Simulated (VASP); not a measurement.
Given:

```yaml
crystal:
  lattice:
    - [0.00000, 1.90000, 1.90000]
    - [1.90000, 0.00000, 1.90000]
    - [1.90000, 1.90000, 0.00000]
  atoms:
    - { symbol: Rh, position: [0.00000, 0.00000, 0.00000] }
```

Calculation: r2SCAN meta-GGA, VASP's PBE PAW potentials (set 64) (plane waves; VASP). Numerical set-up: 480 eV cut-off, 20×20×20 Γ-centred mesh, first-order Methfessel-Paxton smearing of 0.10 eV, potentials Rh_pv.

Each row applies one change to this cell, which was relaxed at other settings and keeps the small stress of the first row; at a fixed cut-off the stress holds a Pulay part, so it need not integrate to ΔE exactly. Stress is in GPa, positive when the cell is compressed.

```json
[
 {"change": "none", "ΔE (meV/atom)": "0.0", "σxx": "1.16", "σyy": "1.16", "σzz": "1.16", "largest shear component, with its sign (GPa)": "0.00", "largest force (eV/Å)": "0.000"},
 {"change": "uniaxial strain of +0.5 % along z", "ΔE (meV/atom)": "0.0", "σxx": "0.16", "σyy": "0.16", "σzz": "-1.10", "largest shear component, with its sign (GPa)": "0.00", "largest force (eV/Å)": "0.000"},
 {"change": "uniaxial strain of -0.5 % along z", "ΔE (meV/atom)": "1.0", "σxx": "2.19", "σyy": "2.19", "σzz": "3.49", "largest shear component, with its sign (GPa)": "0.00", "largest force (eV/Å)": "0.000"},
 {"change": "uniaxial strain of +1.0 % along z", "ΔE (meV/atom)": "0.9", "σxx": "-0.80", "σyy": "-0.80", "σzz": "-3.28", "largest shear component, with its sign (GPa)": "0.00", "largest force (eV/Å)": "0.000"},
 {"change": "uniaxial strain of -1.0 % along z", "ΔE (meV/atom)": "3.1", "σxx": "3.28", "σyy": "3.28", "σzz": "5.88", "largest shear component, with its sign (GPa)": "0.00", "largest force (eV/Å)": "0.000"},
 {"change": "uniaxial strain of +1.5 % along z", "ΔE (meV/atom)": "2.7", "σxx": "-1.72", "σyy": "-1.72", "σzz": "-5.39", "largest shear component, with its sign (GPa)": "0.00", "largest force (eV/Å)": "0.000"},
 {"change": "uniaxial strain of -1.5 % along z", "ΔE (meV/atom)": "6.1", "σxx": "4.41", "σyy": "4.41", "σzz": "8.34", "largest shear component, with its sign (GPa)": "0.00", "largest force (eV/Å)": "0.000"},
 {"change": "uniaxial strain of +2.0 % along z", "ΔE (meV/atom)": "5.4", "σxx": "-2.59", "σyy": "-2.59", "σzz": "-7.44", "largest shear component, with its sign (GPa)": "0.00", "largest force (eV/Å)": "0.000"},
 {"change": "uniaxial strain of -2.0 % along z", "ΔE (meV/atom)": "(withheld)", "σxx": "(withheld)", "σyy": "(withheld)", "σzz": "(withheld)", "largest shear component, with its sign (GPa)": "(withheld)", "largest force (eV/Å)": "(withheld)"},
 {"change": "uniaxial strain of +2.5 % along z", "ΔE (meV/atom)": "9.0", "σxx": "-3.43", "σyy": "-3.43", "σzz": "-9.43", "largest shear component, with its sign (GPa)": "0.00", "largest force (eV/Å)": "0.000"},
 {"change": "uniaxial strain of -2.5 % along z", "ΔE (meV/atom)": "(withheld)", "σxx": "(withheld)", "σyy": "(withheld)", "σzz": "(withheld)", "largest shear component, with its sign (GPa)": "(withheld)", "largest force (eV/Å)": "(withheld)"},
 {"change": "uniaxial strain of +3.0 % along z", "ΔE (meV/atom)": "13.4", "σxx": "-4.23", "σyy": "-4.23", "σzz": "-11.35", "largest shear component, with its sign (GPa)": "0.00", "largest force (eV/Å)": "0.000"},
 {"change": "uniaxial strain of -3.0 % along z", "ΔE (meV/atom)": "21.8", "σxx": "8.11", "σyy": "8.11", "σzz": "16.14", "largest shear component, with its sign (GPa)": "0.00", "largest force (eV/Å)": "0.000"}
]
```

What belongs in the gaps?

- uniaxial strain of -2.0 % along z, ΔE (meV/atom): 10.2
- uniaxial strain of -2.0 % along z, σxx: 5.59
- uniaxial strain of -2.0 % along z, σyy: 5.59
- uniaxial strain of -2.0 % along z, σzz: 10.87
- uniaxial strain of -2.0 % along z, largest shear component, with its sign (GPa): 0.00
- uniaxial strain of -2.0 % along z, largest force (eV/Å): 0.000
- uniaxial strain of -2.5 % along z, ΔE (meV/atom): 15.5
- uniaxial strain of -2.5 % along z, σxx: 6.82
- uniaxial strain of -2.5 % along z, σyy: 6.82
- uniaxial strain of -2.5 % along z, σzz: 13.47
- uniaxial strain of -2.5 % along z, largest shear component, with its sign (GPa): 0.00
- uniaxial strain of -2.5 % along z, largest force (eV/Å): 0.000

Failed runs are left out, and for metals the shear rows, which the mesh's noise covers.

The compound is Rh in the fcc structure. The cell was not relaxed at this level.
